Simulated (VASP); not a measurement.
# NiGe2 (Fd-3m) in VASP: notebook

Runs on NiGe2. Level: PBE. Tasks: single point, relaxation of cell and atoms.

All numbers are computed with VASP 6.6.1; they aren't measurements. Logs are shortened: lines on timing, memory, paths and dates and some standing lists are left out, and cuts for length are marked.

## Step 1: The crystal as given

The structure is cubic, space group Fd-3m (No. 227). The conventional cell has a = 7.102 Å, b = 7.102 Å, c = 7.102 Å, α = 90.00°, β = 90.00°, γ = 90.00°. Ni (site symmetry -43m) is surrounded by 12 Ge at 2.94 Å and 4 Ni at 3.08 Å. Ge (site symmetry -3m) is surrounded by 6 Ge at 2.51 Å.

The cell was built by a generator and needn't be a form met in nature.

## Step 2: Single point, PBE, collinear spin, typed start

INCAR reads:

```
SYSTEM = NiGe2
ALGO = Normal ; EDIFF = 1E-6
ENCUT = 520 ; GGA = PE
ISIF = 2 ; ISMEAR = 0
ISPIN = 2 ; LASPH = .True.
LCHARG = .False. ; LMAXMIX = 4
LORBIT = 11 ; LREAL = .False.
LWAVE = .False. ; MAGMOM = 2 2 0 0 0 0
NBANDS = 51 ; NELM = 150
PREC = Accurate ; SIGMA = 0.1
```

KPOINTS reads:

```
k-points
0
Gamma
  4 4 4
  0 0 0
```

POSCAR reads:

```
NiGe2
1.0
    0.0000000000      3.5508618524      3.5508618524
    3.5508618524      0.0000000000      3.5508618524
    3.5508618524      3.5508618524      0.0000000000
Ni Ge
2 4
Direct
    0.0000000000      0.0000000000      0.0000000000
    0.2500000000      0.2500000000      0.2500000000
    0.6250000000      0.6250000000      0.6250000000
    0.1250000000      0.6250000000      0.6250000000
    0.6250000000      0.6250000000      0.1250000000
    0.6250000000      0.1250000000      0.6250000000
```

Potentials or basis: VASP PAW PBE potentials, release 64 (Ni, Ge_d).

Launch:

```bash
cat potpaw_PBE.64/Ni/POTCAR potpaw_PBE.64/Ge_d/POTCAR > POTCAR
mpirun -np 1 vasp_std > vasp.out
```

OUTCAR:

```text
SYSTEM = NiGe2
   EDIFF = 1E-6
   ENCUT = 520
   GGA = PE
   ISIF = 2
   ISMEAR = 0
   ISPIN = 2
   LASPH = .True.
   LORBIT = 11
   LREAL = .False.
   NELM = 150
   PREC = Accurate

 ion  position               nearest neighbor table
   1  0.000  0.000  0.000-   3 2.94   5 2.94   6 2.94   3 2.94   4 2.94   5 2.94   3 2.94   4 2.94
                             6 2.94   4 2.94   5 2.94   6 2.94   2 3.08   2 3.08   2 3.08   2 3.08
   2  0.250  0.250  0.250-   4 2.94   5 2.94   6 2.94   3 2.94   4 2.94   6 2.94   3 2.94   4 2.94
                             5 2.94   3 2.94   5 2.94   6 2.94   1 3.08   1 3.08   1 3.08   1 3.08
   3  0.625  0.625  0.625-   4 2.51   5 2.51   6 2.51   5 2.51   6 2.51   4 2.51   1 2.94   2 2.94
                             1 2.94   2 2.94   1 2.94   2 2.94
   4  0.125  0.625  0.625-   3 2.51   5 2.51   6 2.51   3 2.51   5 2.51   6 2.51   2 2.94   1 2.94
                             1 2.94   2 2.94   2 2.94   1 2.94
   5  0.625  0.625  0.125-   3 2.51   3 2.51   4 2.51   6 2.51   6 2.51   4 2.51   1 2.94   2 2.94
                             1 2.94   2 2.94   1 2.94   2 2.94
   6  0.625  0.125  0.625-   3 2.51   5 2.51   3 2.51   4 2.51   5 2.51   4 2.51   2 2.94   1 2.94
                             2 2.94   2 2.94   1 2.94   1 2.94

  LATTYP: Found a face centered cubic cell.
 ALAT       =     7.1017237048

  Lattice vectors:

 A1 = (   0.0000000000,   3.5508618524,   3.5508618524)
 A2 = (   3.5508618524,   0.0000000000,   3.5508618524)
 A3 = (   3.5508618524,   3.5508618524,   0.0000000000)

Analysis of symmetry for initial positions (statically):
=====================================================================
 Subroutine PRICEL returns:
 Original cell was already a primitive cell.

 Routine SETGRP: Setting up the symmetry group for a
 face centered cubic supercell.

 Subroutine GETGRP returns: Found 48 space group operations
 (whereof 24 operations were pure point group operations)
 out of a pool of 48 trial point group operations.

The static configuration has the point symmetry T_d .
 The point group associated with its full space group is O_h .

Analysis of symmetry for dynamics (positions and initial velocities):
=====================================================================
 Subroutine PRICEL returns:
 Original cell was already a primitive cell.

 Routine SETGRP: Setting up the symmetry group for a
 face centered cubic supercell.

 Subroutine GETGRP returns: Found 48 space group operations
 (whereof 24 operations were pure point group operations)
 out of a pool of 48 trial point group operations.

The dynamic configuration has the point symmetry T_d .
 The point group associated with its full space group is O_h .

Analysis of structural, dynamic, and magnetic symmetry:
=====================================================================
 Subroutine PRICEL returns:
 Original cell was already a primitive cell.

 Routine SETGRP: Setting up the symmetry group for a
 face centered cubic supercell.

 Subroutine GETGRP returns: Found 48 space group operations
 (whereof 24 operations were pure point group operations)
 out of a pool of 48 trial point group operations.

The overall configuration has the point symmetry T_d .
 The point group associated with its full space group is O_h .

 Subroutine INISYM returns: Found 48 space group operations
 (whereof 24 operations are pure point group operations),
 and found     1 'primitive' translations

----------------------------------------------------------------------------------------

                                     Primitive cell

  volume of cell :      89.5429

  direct lattice vectors                    reciprocal lattice vectors
     0.000000000  3.550861852  3.550861852    -0.140810885  0.140810885  0.140810885
     3.550861852  0.000000000  3.550861852     0.140810885 -0.140810885  0.140810885
     3.550861852  3.550861852  0.000000000     0.140810885  0.140810885 -0.140810885

  length of vectors
     5.021676990  5.021676990  5.021676990     0.243891607  0.243891607  0.243891607

  position of ions in fractional coordinates (direct lattice)
     0.000000000  0.000000000  0.000000000
     0.250000000  0.250000000  0.250000000
     0.625000000  0.625000000  0.625000000
     0.125000000  0.625000000  0.625000000
     0.625000000  0.625000000  0.125000000
     0.625000000  0.125000000  0.625000000

  ion indices of the primitive-cell ions
[... 48 lines left out ...]
   dimension x,y,z NGXF=    80 NGYF=   80 NGZF=   80
   ions per type =               2   4
   NGX,Y,Z   is equivalent  to a cutoff of  13.24, 13.24, 13.24 a.u.
   NGXF,Y,Z  is equivalent  to a cutoff of  26.48, 26.48, 26.48 a.u.
 SYSTEM =  NiGe2
   PREC   = accura    normal or accurate (medium, high low for compatibility)
   ISTART =      0    job   : 0-new  1-cont  2-samecut
   ICHARG =      2    charge: 1-file 2-atom 10-const
   ISPIN  =      2    spin polarized calculation?
   LNONCOLLINEAR =      F non collinear calculations
   LSORBIT =      F    spin-orbit coupling
   LASPH  =      T    aspherical Exc in radial PAW
   ENCUT  =  520.0 eV  38.22 Ry    6.18 a.u.   9.34  9.34  9.34*2*pi/ulx,y,z
   NELM   =    150;   NELMIN=  2; NELMDL= -5     # of ELM steps
   EDIFF  = 0.1E-05   stopping-criterion for ELM
   LREAL  =      F    real-space projection
   EDIFFG = 0.1E-04   stopping-criterion for IOM
   NSW    =      0    number of steps for IOM
   IBRION =     -1    ionic relax: 0-MD 1-quasi-New 2-CG
   NFREE  =      0    steps in history (QN), initial steepest desc. (CG)
   ISIF   =      2    stress and relaxation
   ISYM   =      2    0-nonsym 1-usesym 2-fastsym
   POTIM  = 0.5000    time-step for ionic-motion
   TEBEG  =    0.0;   TEEND  =   0.0 temperature during run
   PSTRESS=    0.0 pullay stress
   NELECT =      76.0000    total number of electrons
   NUPDOWN=      -1.0000    fix difference up-down
   EMIN   =  10.00;   EMAX   =-10.00  energy-range for DOS
   EFERMI =   0.00;   METHOD = LEGACY
   ISMEAR =     0;   SIGMA  =   0.10  broadening in eV -4-tet -1-fermi 0-gaus
   EFERMI_NEDOS =   21; number of points for ismear=-14 and -15
   IALGO  =     38    algorithm
   IMIX   =      4    mixing-type and parameters
     AMIX     =   0.40;   BMIX     =  1.00
     AMIX_MAG =   1.60;   BMIX_MAG =  1.00
  volume/ion in A,a.u.               =      14.92       100.71
  Fermi-wavevector in a.u.,A,eV,Ry     =   1.550014  2.929102 32.688582  2.402543
  Thomas-Fermi vector in A             =   2.654738
   LORBIT       =     11    0 simple, 1 ext, 2 COOP (PROOUT), +10 PAW based schemes
   GGA     = PE    functional components
   LHFCALC =     F    Hartree Fock is set to
   AEXX    =    0.0000 exact exchange contribution
   IVDW    =     0    specifies the selected vdW correction
   LEPSILON=     F    determine dielectric tensor
   LRPA    =     F    only Hartree local field effects (RPA)
 spin polarized calculation
 Gauss-broadening in eV      SIGMA  =   0.10
  energy-cutoff  :      520.00
  volume of cell :       89.54
 maximum number of plane-waves:      2450
 NGX is ok and might be reduce to    40
   NGX = 19   NGY = 19   NGZ = 19

 number of electron      76.0000058 magnetization       0.0025812

 number of electron      76.0000058 magnetization      -0.0001543

 Free energy of the ion-electron system (eV)
  ---------------------------------------------------
  ext. energy  EPLUGINS =         0.00000000
  ---------------------------------------------------
  free energy    TOTEN  =       -24.81909067 eV

  energy without entropy =      -24.81039021  energy(sigma->0) =      -24.81474044

 E-fermi :   8.5030     XC(G=0): -12.1207

 val. band max:        8.2748078564   @ k =   0.0000   0.0000   0.0000
 cond. band min:       8.5511636849   @ k =  -0.2500   0.2500   0.0000
 fundamental gap:      0.2763558284
 Fermi energy:         8.5029589295

 spin component 1

 k-point     1 :       0.0000    0.0000    0.0000
  band No.  band energies     occupation
      1     -16.9760      1.00000
      2     -16.8127      1.00000
      3     -16.8127      1.00000
      4     -16.8127      1.00000
      5     -16.7867      1.00000
      6     -16.7867      1.00000
[... 413 lines left out ...]
     49      15.4914      0.00000
     50      15.4914      0.00000
 Fermi energy:         8.5029589295

 spin component 2

 k-point     1 :       0.0000    0.0000    0.0000
  band No.  band energies     occupation
      1     -16.9759      1.00000
      2     -16.8127      1.00000
      3     -16.8127      1.00000
      4     -16.8127      1.00000
      5     -16.7867      1.00000
      6     -16.7867      1.00000
[... 413 lines left out ...]
     49      15.4915      0.00000
     50      15.4915      0.00000
 [bands above 50 left out]

------------------------ aborting loop because EDIFF is reached ----------------------------------------

  FORCE on cell =-STRESS in cart. coord.  units (eV):
  Direction    XX          YY          ZZ          XY          YZ          ZX
  --------------------------------------------------------------------------------------
  -------------------------------------------------------------------------------------
  Total        8.1263639      8.1263639      8.1263639      0.0000000      0.0000000      0.0000000
  in kB      145.4037217    145.4037217    145.4037217      0.0000000      0.0000000      0.0000000
  external PRESSURE =     145.4037217 kB  Pullay stress =       0.0000000 kB

 VOLUME and BASIS-vectors are now :
 -----------------------------------------------------------------------------
  energy-cutoff  :      520.00
  volume of cell :       89.54
      direct lattice vectors                 reciprocal lattice vectors
     0.000000000  3.550861852  3.550861852    -0.140810885  0.140810885  0.140810885
     3.550861852  0.000000000  3.550861852     0.140810885 -0.140810885  0.140810885
     3.550861852  3.550861852  0.000000000     0.140810885  0.140810885 -0.140810885

 POSITION                                       TOTAL-FORCE (eV/Angst)
 -----------------------------------------------------------------------------------
      0.00000      0.00000      0.00000         0.000000      0.000000      0.000000
      1.77543      1.77543      1.77543        -0.000000      0.000000     -0.000000
      4.43858      4.43858      4.43858        -0.000000     -0.000000     -0.000000
      4.43858      2.66315      2.66315        -0.000000     -0.000000     -0.000000
      2.66315      2.66315      4.43858        -0.000000     -0.000000     -0.000000
      2.66315      4.43858      2.66315        -0.000000     -0.000000     -0.000000
 -----------------------------------------------------------------------------------
    total drift:                                0.000000      0.000000      0.000000

  FREE ENERGIE OF THE ION-ELECTRON SYSTEM (eV)
  ---------------------------------------------------
  free  energy   TOTEN  =       -24.8190906746 eV

  energy  without entropy=      -24.8103902149  energy(sigma->0) =      -24.81474044

 total charge

# of ion       s       p       d       tot
------------------------------------------
    1        0.307   0.225   8.468   9.001
    2        0.307   0.225   8.468   9.001
    3        1.236   1.130  10.111  12.477
    4        1.236   1.130  10.111  12.477
    5        1.236   1.130  10.111  12.477
    6        1.236   1.130  10.111  12.477
--------------------------------------------------
tot          5.556   4.972  57.380  67.909

 magnetization (x)

# of ion       s       p       d       tot
------------------------------------------
    1        0.000   0.000  -0.000  -0.000
    2        0.000   0.000  -0.000  -0.000
    3        0.000  -0.000   0.000   0.000
    4        0.000  -0.000   0.000   0.000
    5        0.000  -0.000   0.000   0.000
    6        0.000  -0.000   0.000   0.000
--------------------------------------------------
tot          0.000   0.000  -0.000  -0.000
```

Wall time 2 min (1 thread of Intel Xeon Platinum 8175M at 2.50GHz (Skylake/Cascade Lake), shared host); peak memory 0.3 GiB.

Results:

- Free energy: -24.8191 eV
- Pressure: 14.5 GPa
- Band gap on the k mesh: none (metal or under the smearing width)
- Net moment: 0.00 μB per cell
- Valence electrons inside the program's atomic spheres: Ni 9.00; Ge 12.48

Caveat: the k mesh is coarse (spacing up to 0.38 Å⁻¹), so the values aren't converged; the starting moments collapsed, and a magnetic state may lie lower.

## Step 3: Single point, PBE

This run uses another cell than the first one, of 17.16 Å³/atom, 1.150 times its volume.

INCAR reads:

```
ALGO     = Normal         # electronic algorithm
EDIFF    = 1E-7           # SCF threshold, eV
ENCUT    = 520            # plane-wave cutoff, eV
GGA      = PE             # functional
ISIF     = 2              # what is computed and relaxed
ISMEAR   = 0              # smearing method
LASPH    = T              # aspherical terms in the spheres
LCHARG   = T              # write CHGCAR
LELF     = T              # ELF
LREAL    = F              # projectors in reciprocal space
LVHAR    = T            
LWAVE    = F              # write WAVECAR
NBANDS   = 47             # bands
NELM     = 100            # most SCF steps
PREC     = Accurate       # precision mode
SIGMA    = 0.1            # smearing width, eV
```

KPOINTS reads:

```
k-points
0
Gamma
  10 10 10
```

POSCAR reads:

```
NiGe2
1.0
    0.0000000000      3.7198546543      3.7198546543
    3.7198546543      0.0000000000      3.7198546543
    3.7198546543      3.7198546543      0.0000000000
Ni Ge
2 4
Direct
    0.5000000000      0.5000000000      0.5000000000
    0.7500000000      0.7500000000      0.7500000000
    0.1250000000      0.1250000000      0.1250000000
    0.6250000000      0.1250000000      0.1250000000
    0.1250000000      0.1250000000      0.6250000000
    0.1250000000      0.6250000000      0.1250000000
```

Potentials or basis: VASP PAW PBE potentials, release 64 (Ni, Ge_d).

Launch:

```bash
cat potpaw_PBE.64/Ni/POTCAR potpaw_PBE.64/Ge_d/POTCAR > POTCAR
mpirun -np 1 vasp_std > vasp.out
```

It took 5.1 min on 1 thread of Intel Xeon Platinum 8175M at 2.50GHz (Skylake/Cascade Lake), shared host; peak memory 0.35 GiB.

The run converged. Its results:

```yaml
Free_energy: -25.0849 eV
Pressure: 0.1 GPa
Band_gap_on_the_k_mesh: none (metal or under the smearing width)
```

Levels at points of the mesh, in eV from the Fermi level:
| k point | band 36 | band 37 | band 38 | band 39 | band 40 | band 41 |
| --- | --- | --- | --- | --- | --- | --- |
| (0.00, 0.00, 0.00) | -0.70 | -0.20 | -0.20 | -0.20 | 0.91 | 0.91 |
| (0.50, 0.00, 0.00) | -0.61 | -0.61 | 0.47 | 0.71 | 1.25 | 1.56 |
| (0.50, 0.50, 0.00) | -0.64 | 1.31 | 1.31 | 1.37 | 1.37 | 1.42 |

Spin polarisation is off, so any magnetic state and its effect on volume and gap are missing.

## Step 4: Relaxation of cell and atoms, PBE

This run uses another cell than the first one, of 16.98 Å³/atom, 1.137 times its volume.

INCAR reads:

```
PREC = Accurate
ENCUT = 600
EDIFF = 1E-6
ISMEAR = 0
SIGMA = 0.1
LREAL = False
LASPH = True
NELM = 100
ALGO = Normal
ISIF = 3
LWAVE = False
LCHARG = False
GGA = PE
IBRION = 2
NSW = 100
EDIFFG = -0.01
```

KPOINTS reads:

```
regular mesh
0
Gamma
  10 10 10
```

POSCAR: that of step 3 with these lines changed.

```diff
@@ -2,5 +2,5 @@
 1.0
-    0.0000000000      3.7198546543      3.7198546543
-    3.7198546543      0.0000000000      3.7198546543
-    3.7198546543      3.7198546543      0.0000000000
+    0.0000000000      3.7066263364      3.7066263364
+    3.7066263364      0.0000000000      3.7066263364
+    3.7066263364      3.7066263364      0.0000000000
 Ni Ge
```

Launch:

```bash
cat potpaw_PBE.64/Ni/POTCAR potpaw_PBE.64/Ge_d/POTCAR > POTCAR
mpirun -np 1 vasp_std > vasp.out
```

Wall time 9.2 min (1 thread of Intel Xeon Platinum 8175M at 2.50GHz (Skylake/Cascade Lake), shared host); peak memory 0.41 GiB.

It converged, with:

```yaml
Free_energy: -25.0844 eV
Relaxed_volume: 17.21 Å³/atom
Relaxed_cell: a = 5.266 Å, b = 5.266 Å, c = 5.266 Å, α = 60.00°, β = 60.00°, γ = 60.00°
Space_group_after_relaxing_to_0.05_Å: Fd-3m (No. 227)
Energy_gained_by_relaxing: 0.6 meV/atom
Ionic_steps: 2
Pressure_after_relaxing: -0.1 GPa
Band_gap_on_the_k_mesh: none (metal or under the smearing width)
```

Step by step:
```tsv
step	energy change (eV)	largest force (eV/Å)	pressure (GPa)	volume (Å³)
1	0.0000	0.0000	0.91	101.85
2	-0.0036	0.0000	-0.05	103.28
```

Final structure:
```
Ni Ge
1.0
     0.00000    3.72388    3.72388
     3.72388    0.00000    3.72388
     3.72388    3.72388    0.00000
Ni Ge
2 4
Direct
  0.50000 0.50000 0.50000
  0.75000 0.75000 0.75000
  0.12500 0.12500 0.12500
  0.62500 0.12500 0.12500
  0.12500 0.12500 0.62500
  0.12500 0.62500 0.12500
```

Levels at points of the mesh, in eV from the Fermi level:
```
           k point  band 35  band 36  band 37  band 38  band 39  band 40  band 41  band 42
(0.00, 0.00, 0.00)    -0.70    -0.70    -0.19    -0.19    -0.19     0.90     0.90     2.43
(0.50, 0.00, 0.00)    -0.73    -0.61    -0.61     0.47     0.70     1.25     1.56     1.56
(0.50, 0.50, 0.00)    -0.63    -0.63     1.30     1.30     1.36     1.36     1.42     1.42
```
